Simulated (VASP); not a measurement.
# Na3Ga (Fm-3m) in VASP: notebook

Runs on Na3Ga. Level: PBEsol. Tasks: relaxation of cell and atoms.

All numbers are computed with VASP 6.6.1; they aren't measurements. Logs are shortened: lines on timing, memory, paths and dates and some standing lists are left out, and cuts for length are marked.

## (1) The cell of the first run

The structure is cubic, space group Fm-3m (No. 225). The conventional cell has a = 7.670 Å, b = 7.670 Å, c = 7.670 Å, α = 90.00°, β = 90.00°, γ = 90.00°. Ga (site symmetry m-3m) has 14 Na at 3.32 to 3.83 Å within 4.4 Å. Within 4.4 Å of Na (site symmetry m-3m) lie 8 Na at 3.32 Å and 6 Ga at 3.83 Å. Na (site symmetry -43m) has 4 Ga at 3.32 Å and 10 Na at 3.32 to 3.84 Å within 4.4 Å.

## (2) Relaxation of cell and atoms, PBEsol, target pressure 10 GPa, at which the enthalpy is minimised

INCAR

```
PREC = Accurate
ENCUT = 500
EDIFF = 1E-7
ISMEAR = -1
SIGMA = 0.1
LREAL = False
LASPH = True
NELM = 120
ALGO = Normal
ISIF = 3
LWAVE = False
LCHARG = False
GGA = PS
IBRION = 2
NSW = 50
EDIFFG = -0.03
PSTRESS = 100.0
GGA_COMPAT = False
NELMIN = 4
```

KPOINTS

```
Automatic mesh
0
Gamma
  5 5 5
```

POSCAR

```
Na3Ga
1.0
    0.0000000000      3.8350000000      3.8350000000
    3.8350000000      0.0000000000      3.8350000000
    3.8350000000      3.8350000000      0.0000000000
Ga Na
1 3
Direct
    0.0000000000      0.0000000000      0.0000000000
    0.5000000000      0.5000000000      0.5000000000
    0.2500000000      0.2500000000      0.2500000000
    0.7500000000      0.7500000000      0.7500000000
```

Potentials or basis: VASP PAW PBE potentials, release 64 (Ga_d, Na_pv).

Run with:

```
$ cat potpaw_PBE.64/Ga_d/POTCAR potpaw_PBE.64/Na_pv/POTCAR > POTCAR
$ mpirun -np 1 vasp_std > vasp.out
```

OUTCAR:

```text
PREC = Accurate
   ENCUT = 500
   EDIFF = 1E-7
   ISMEAR = -1
   LREAL = False
   LASPH = True
   NELM = 120
   ISIF = 3
   GGA = PS
   IBRION = 2
   NSW = 50
   EDIFFG = -0.03
   PSTRESS = 100.0
   NELMIN = 4

 ion  position               nearest neighbor table
   1  0.000  0.000  0.000-
   2  0.500  0.500  0.500-
   3  0.250  0.250  0.250-
   4  0.750  0.750  0.750-

  LATTYP: Found a face centered cubic cell.
 ALAT       =     7.6700000000

  Lattice vectors:

 A1 = (   0.0000000000,   3.8350000000,   3.8350000000)
 A2 = (   3.8350000000,   0.0000000000,   3.8350000000)
 A3 = (   3.8350000000,   3.8350000000,   0.0000000000)

Analysis of symmetry for initial positions (statically):
=====================================================================
 Subroutine PRICEL returns:
 Original cell was already a primitive cell.

 Routine SETGRP: Setting up the symmetry group for a
 face centered cubic supercell.

 Subroutine GETGRP returns: Found 48 space group operations
 (whereof 48 operations were pure point group operations)
 out of a pool of 48 trial point group operations.

The static configuration has the point symmetry O_h .

Analysis of symmetry for dynamics (positions and initial velocities):
=====================================================================
 Subroutine PRICEL returns:
 Original cell was already a primitive cell.

 Routine SETGRP: Setting up the symmetry group for a
 face centered cubic supercell.

 Subroutine GETGRP returns: Found 48 space group operations
 (whereof 48 operations were pure point group operations)
 out of a pool of 48 trial point group operations.

The dynamic configuration has the point symmetry O_h .

 Subroutine INISYM returns: Found 48 space group operations
 (whereof 48 operations are pure point group operations),
 and found     1 'primitive' translations

----------------------------------------------------------------------------------------

                                     Primitive cell

  volume of cell :     112.8044

  direct lattice vectors                    reciprocal lattice vectors
     0.000000000  3.835000000  3.835000000    -0.130378096  0.130378096  0.130378096
     3.835000000  0.000000000  3.835000000     0.130378096 -0.130378096  0.130378096
     3.835000000  3.835000000  0.000000000     0.130378096  0.130378096 -0.130378096

  length of vectors
     5.423509012  5.423509012  5.423509012     0.225821487  0.225821487  0.225821487

[... 55 lines left out ...]
   dimension x,y,z NGXF=    80 NGYF=   80 NGZF=   80
   ions per type =               1   3
   NGX,Y,Z   is equivalent  to a cutoff of  12.26, 12.26, 12.26 a.u.
   NGXF,Y,Z  is equivalent  to a cutoff of  24.52, 24.52, 24.52 a.u.
 SYSTEM =  unknown system
   PREC   = accura    normal or accurate (medium, high low for compatibility)
   ISTART =      0    job   : 0-new  1-cont  2-samecut
   ICHARG =      2    charge: 1-file 2-atom 10-const
   ISPIN  =      1    spin polarized calculation?
   LNONCOLLINEAR =      F non collinear calculations
   LSORBIT =      F    spin-orbit coupling
   LASPH  =      T    aspherical Exc in radial PAW
   ENCUT  =  500.0 eV  36.75 Ry    6.06 a.u.   9.89  9.89  9.89*2*pi/ulx,y,z
   NELM   =    120;   NELMIN=  4; NELMDL= -5     # of ELM steps
   EDIFF  = 0.1E-06   stopping-criterion for ELM
   LREAL  =      F    real-space projection
   EDIFFG = -.3E-01   stopping-criterion for IOM
   NSW    =     50    number of steps for IOM
   IBRION =      2    ionic relax: 0-MD 1-quasi-New 2-CG
   NFREE  =      1    steps in history (QN), initial steepest desc. (CG)
   ISIF   =      3    stress and relaxation
   ISYM   =      2    0-nonsym 1-usesym 2-fastsym
   POTIM  = 0.5000    time-step for ionic-motion
   TEBEG  =    0.0;   TEEND  =   0.0 temperature during run
   PSTRESS=  100.0 pullay stress
   NELECT =      34.0000    total number of electrons
   NUPDOWN=      -1.0000    fix difference up-down
   EMIN   =  10.00;   EMAX   =-10.00  energy-range for DOS
   EFERMI =   0.00;   METHOD = LEGACY
   ISMEAR =    -1;   SIGMA  =   0.10  broadening in eV -4-tet -1-fermi 0-gaus
   EFERMI_NEDOS =   21; number of points for ismear=-14 and -15
   IALGO  =     38    algorithm
   IMIX   =      4    mixing-type and parameters
     AMIX     =   0.40;   BMIX     =  1.00
     AMIX_MAG =   1.60;   BMIX_MAG =  1.00
  volume/ion in A,a.u.               =      28.20       190.31
  Fermi-wavevector in a.u.,A,eV,Ry     =   1.097638  2.074235 16.392422  1.204809
  Thomas-Fermi vector in A             =   2.234001
   LORBIT       =      0    0 simple, 1 ext, 2 COOP (PROOUT), +10 PAW based schemes
   GGA     = PS    functional components
   LHFCALC =     F    Hartree Fock is set to
   AEXX    =    0.0000 exact exchange contribution
   IVDW    =     0    specifies the selected vdW correction
   LEPSILON=     F    determine dielectric tensor
   LRPA    =     F    only Hartree local field effects (RPA)
 conjugate gradient relaxation of ions
 non-spin polarized calculation
  energy-cutoff  :      500.00
  volume of cell :      112.80
 maximum number of plane-waves:      2872
   NGX = 19   NGY = 19   NGZ = 19

--------------------------------------- Ionic step        1  -------------------------------------------

 number of electron      33.9999977 magnetization

 Free energy of the ion-electron system (eV)
  ---------------------------------------------------
  ext. energy  EPLUGINS =         0.00000000
  ---------------------------------------------------
  free energy    TOTEN  =        -7.37493877 eV

  energy without entropy =       -7.30329691  energy(sigma->0) =       -7.33911784

------------------------ aborting loop because EDIFF is reached ----------------------------------------

  FORCE on cell =-STRESS in cart. coord.  units (eV):
  Direction    XX          YY          ZZ          XY          YZ          ZX
  --------------------------------------------------------------------------------------
  -------------------------------------------------------------------------------------
  Total       -0.5193494     -0.5193494     -0.5193494     -0.0000000      0.0000000      0.0000000
  in kB       -7.3763939     -7.3763939     -7.3763939     -0.0000000      0.0000000      0.0000000
  external PRESSURE =    -107.3763939 kB  Pullay stress =     100.0000000 kB
[... 107 lines left out ...]
--------------------------------------- Ionic step        4  -------------------------------------------

 number of electron      34.0000013 magnetization

 Free energy of the ion-electron system (eV)
  ---------------------------------------------------
  ext. energy  EPLUGINS =         0.00000000
  ---------------------------------------------------
  free energy    TOTEN  =        -6.67282247 eV

  energy without entropy =       -6.60848378  energy(sigma->0) =       -6.64065313

 E-fermi :   3.0426     XC(G=0):  -9.1944

 val. band max:        3.0257648028   @ k =  -0.4000   0.4000   0.0000
 cond. band min:       3.3795485231   @ k =   0.4000   0.2000   0.0000
 fundamental gap:      0.3537837203
 Fermi energy:         3.0426445793

 k-point     1 :       0.0000    0.0000    0.0000
  band No.  band energies     occupation
      1     -21.4836      2.00000
      2     -21.4836      2.00000
      3     -21.4836      2.00000
      4     -20.9418      2.00000
      5     -20.9418      2.00000
      6     -20.9418      2.00000
[... 264 lines left out ...]
  energy  without entropy=       -6.6084837773  energy(sigma->0) =       -6.64065313

  enthalpy is  TOTEN    =        -1.9132719893 eV   P V=        4.7595504842

 reached required accuracy - stopping structural energy minimisation
```

OSZICAR:

```text
N       E                     dE             d eps       ncg     rms          rms(c)
DAV:   1     0.252780252488E+03    0.25278E+03   -0.18289E+04   420   0.191E+03
DAV:   2     0.107916276587E+02   -0.24199E+03   -0.24001E+03   430   0.456E+02
DAV:   3    -0.708106954702E+01   -0.17873E+02   -0.17785E+02   490   0.140E+02
[... 37 lines left out ...]
DAV:   4    -0.667289260437E+01    0.13567E-02   -0.11695E-03   444   0.450E-01    0.272E-02
DAV:   5    -0.667282466577E+01    0.67939E-04   -0.82456E-05   502   0.148E-01    0.329E-03
DAV:   6    -0.667282277273E+01    0.18930E-05   -0.41090E-06   522   0.316E-02    0.140E-03
DAV:   7    -0.667282245402E+01    0.31871E-06   -0.19818E-07   370   0.698E-03    0.184E-04
DAV:   8    -0.667282247346E+01   -0.19440E-07   -0.13472E-08   210   0.176E-03
   4 F= -.19132720E+01 E0= -.18811026E+01  d E =-.157903E+01
```

Run time: 62 s. Hardware: 1 thread of Intel Xeon Platinum 8259CL at 2.50GHz (Skylake/Cascade Lake), shared host; peak memory 0.25 GiB.

What came out:

```yaml
Free_energy: -6.6728 eV
Relaxed_volume: 19.06 Å³/atom
Relaxed_cell: a = 4.760 Å, b = 4.760 Å, c = 4.760 Å, α = 60.00°, β = 60.00°, γ = 60.00°
Space_group_after_relaxing_to_0.1_Å: Fm-3m (No. 225)
Energy_change_on_relaxing_the_run_minimises_the_enthalpy: +175.5 meV/atom
Ionic_steps: 4
Pressure_after_relaxing: 10.1 GPa
Band_gap_on_the_k_mesh: zero (bands 17 and 18 overlap by 1.84 eV)
```

The path:
| step | energy change (eV) | largest force (eV/Å) | pressure (GPa) | volume (Å³) |
| --- | --- | --- | --- | --- |
| 1 | 0.0000 | 0.0000 | -0.74 | 112.80 |
| 2 | 0.3002 | 0.0000 | 5.56 | 84.68 |
| 3 | 0.6288 | 0.0000 | 9.28 | 77.47 |
| 4 | 0.7021 | 0.0000 | 10.08 | 76.26 |

Final structure:
```xyz
4
Lattice="0.0000 3.3658 3.3658 3.3658 0.0000 3.3658 3.3658 3.3658 0.0000" Properties=species:S:1:pos:R:3 pbc="T T T"
Ga    3.3658    6.7315    3.3658
Na    3.3658    3.3658    3.3658
Na    1.6829    1.6829    1.6829
Na    5.0486    5.0486    5.0486
```

Caveat: the cell is relaxed towards a set pressure, so the run minimises the enthalpy, not the energy; the volume moved by over 15 % at a fixed basis, so the end points are rough; the PAW data sets were made with another functional, which shifts forces and pressure a little.

## (3) Relaxation of cell and atoms, PBEsol, target pressure 20 GPa, at which the enthalpy is minimised

INCAR

```
PREC     = Accurate       # precision mode
ENCUT    = 500            # plane-wave cutoff, eV
EDIFF    = 1E-7           # SCF threshold, eV
ISMEAR   = -1             # smearing method
SIGMA    = 0.1            # smearing width, eV
LREAL    = False          # projectors in reciprocal space
LASPH    = True           # aspherical terms in the spheres
NELM     = 120            # most SCF steps
ALGO     = Normal         # electronic algorithm
ISIF     = 3              # what is computed and relaxed
LWAVE    = False          # write WAVECAR
LCHARG   = False          # write CHGCAR
GGA      = PS             # functional
IBRION   = 2              # ionic algorithm
NSW      = 50             # ionic steps
EDIFFG   = -0.03          # ionic threshold
PSTRESS  = 200.0        
GGA_COMPAT= False        
NELMIN   = 4
```

KPOINTS is that of step 2.

POSCAR is that of step 2.

Potentials or basis: VASP PAW PBE potentials, release 64 (Ga_d, Na_pv).

Run with:

```
$ cat potpaw_PBE.64/Ga_d/POTCAR potpaw_PBE.64/Na_pv/POTCAR > POTCAR
$ mpirun -np 1 vasp_std > vasp.out
```

It took 58 s on 1 thread of Intel Xeon Platinum 8259CL at 2.50GHz (Skylake/Cascade Lake), shared host; peak memory 0.25 GiB.

The run converged. Its results:

| Property | Result |
| --- | --- |
| Free energy | -5.7014 eV |
| Relaxed volume | 16.40 Å³/atom |
| Relaxed cell | a = 4.527 Å, b = 4.527 Å, c = 4.527 Å, α = 60.00°, β = 60.00°, γ = 60.00° |
| Space group after relaxing (to 0.1 Å) | Fm-3m (No. 225) |
| Energy change on relaxing (the run minimises the enthalpy) | +418.4 meV/atom |
| Ionic steps | 3 |
| Pressure after relaxing | 20.2 GPa |
| Band gap on the k mesh | zero (bands 17 and 18 overlap by 1.96 eV) |

The path:
| step | energy change (eV) | largest force (eV/Å) | pressure (GPa) | volume (Å³) |
| --- | --- | --- | --- | --- |
| 1 | 0.0000 | 0.0000 | -0.74 | 112.80 |
| 2 | 2.0143 | 0.0000 | 23.66 | 63.09 |
| 3 | 1.6736 | 0.0000 | 20.17 | 65.59 |

Final structure:
```yaml
crystal:
  lattice:
    - [0.00000, 3.20081, 3.20081]
    - [3.20081, 0.00000, 3.20081]
    - [3.20081, 3.20081, 0.00000]
  atoms:
    - { symbol: Ga, position: [0.00000, 0.00000, 0.00000] }
    - { symbol: Na, position: [0.50000, 0.50000, 0.50000] }
    - { symbol: Na, position: [0.25000, 0.25000, 0.25000] }
    - { symbol: Na, position: [0.75000, 0.75000, 0.75000] }
```

Levels at points of the mesh, in eV from the Fermi level:
| k point | band 14 | band 15 | band 16 | band 17 | band 18 | band 19 | band 20 | band 21 |
| --- | --- | --- | --- | --- | --- | --- | --- | --- |
| (0.00, 0.00, 0.00) | -14.51 | -7.68 | 1.45 | 1.45 | 1.45 | 3.73 | 4.88 | 4.88 |

Caveat: the cell is relaxed towards a set pressure, so the run minimises the enthalpy, not the energy; the volume moved by over 15 % at a fixed basis, so the end points are rough; the PAW data sets were made with another functional, which shifts forces and pressure a little.

## (4) Relaxation of cell and atoms, PBEsol, target pressure 30 GPa, at which the enthalpy is minimised

INCAR

```
  PREC = Accurate
  ENCUT = 500
  EDIFF = 1E-7
  ISMEAR = -1
  SIGMA = 0.1
  LREAL = F
  LASPH = T
  NELM = 120
  ALGO = Normal
  ISIF = 3
  LWAVE = F
  LCHARG = F
  GGA = PS
  IBRION = 2
  NSW = 50
  EDIFFG = -0.03
  PSTRESS = 300.0
  GGA_COMPAT = F
  NELMIN = 4
```

KPOINTS is that of step 3.

POSCAR is that of step 3.

Run with:

```
$ cat potpaw_PBE.64/Ga_d/POTCAR potpaw_PBE.64/Na_pv/POTCAR > POTCAR
$ mpirun -np 1 vasp_std > vasp.out
```

Wall time 76 s (1 thread of Intel Xeon Platinum 8259CL at 2.50GHz (Skylake/Cascade Lake), shared host); peak memory 0.26 GiB.

Results (log left out):

```
Free energy                                                : -4.7215 eV
Relaxed volume                                             : 14.82 Å³/atom
Relaxed cell                                               : a = 4.376 Å, b = 4.376 Å, c = 4.376 Å, α = 60.00°, β = 60.00°, γ = 60.00°
Space group after relaxing (to 0.1 Å)                      : Fm-3m (No. 225)
Energy change on relaxing (the run minimises the enthalpy) : +663.4 meV/atom
Ionic steps                                                : 4
Pressure after relaxing                                    : 30.3 GPa
Band gap on the k mesh                                     : zero (bands 17 and 18 overlap by 2.03 eV)
```

Step by step:
```
step  energy change (eV)  largest force (eV/Å)  pressure (GPa)  volume (Å³)
   1              0.0000                0.0000           -0.74       112.80
   2              6.9079                0.0000           76.94        45.52
   3              2.4994                0.0000           28.66        60.11
   4              2.6535                0.0000           30.25        59.27
```

Final structure:
```cif
data_structure
_symmetry_space_group_name_H-M 'P 1'
_symmetry_Int_Tables_number 1
_cell_length_a 4.3764
_cell_length_b 4.3764
_cell_length_c 4.3764
_cell_angle_alpha 60.000
_cell_angle_beta 60.000
_cell_angle_gamma 60.000
_cell_volume 59.27
loop_
_atom_site_label
_atom_site_type_symbol
_atom_site_fract_x
_atom_site_fract_y
_atom_site_fract_z
_atom_site_occupancy
Ga1 Ga 0.00000 0.00000 0.00000 1
Na1 Na 0.50000 0.50000 0.50000 1
Na2 Na 0.25000 0.25000 0.25000 1
Na3 Na 0.75000 0.75000 0.75000 1
```

Levels at points of the mesh, in eV from the Fermi level:
```
           k point  band 13  band 14  band 15  band 16  band 17  band 18  band 19  band 20  band 21
(0.00, 0.00, 0.00)   -14.57   -14.57    -8.08     1.50     1.50     1.50     4.53     5.17     5.17
```

Caveat: the cell is relaxed towards a set pressure, so the run minimises the enthalpy, not the energy; the volume moved by over 15 % at a fixed basis, so the end points are rough; the PAW data sets were made with another functional, which shifts forces and pressure a little.

## (5) Overview

| cell | gap on the mesh (eV) | pressure (GPa) |
| --- | --- | --- |
| relaxed to 10 GPa | none | 10.1 |
| relaxed to 20 GPa | none | 20.2 |
| relaxed to 30 GPa | none | 30.3 |

Alike in all rows: task relaxation of cell and atoms; level PBEsol; potentials or basis VASP PAW PBE potentials, release 64 (Ga_d, Na_pv); no spin polarisation; k mesh 5 × 5 × 5; cutoff (eV) 500; smearing fermi-dirac 0.1 eV.

Caveats: the cell is relaxed towards a set pressure, so the run minimises the enthalpy, not the energy; the volume moved by over 15 % at a fixed basis, so the end points are rough; the PAW data sets were made with another functional, which shifts forces and pressure a little.

Absolute energies hang on the potentials; compare differences alone.
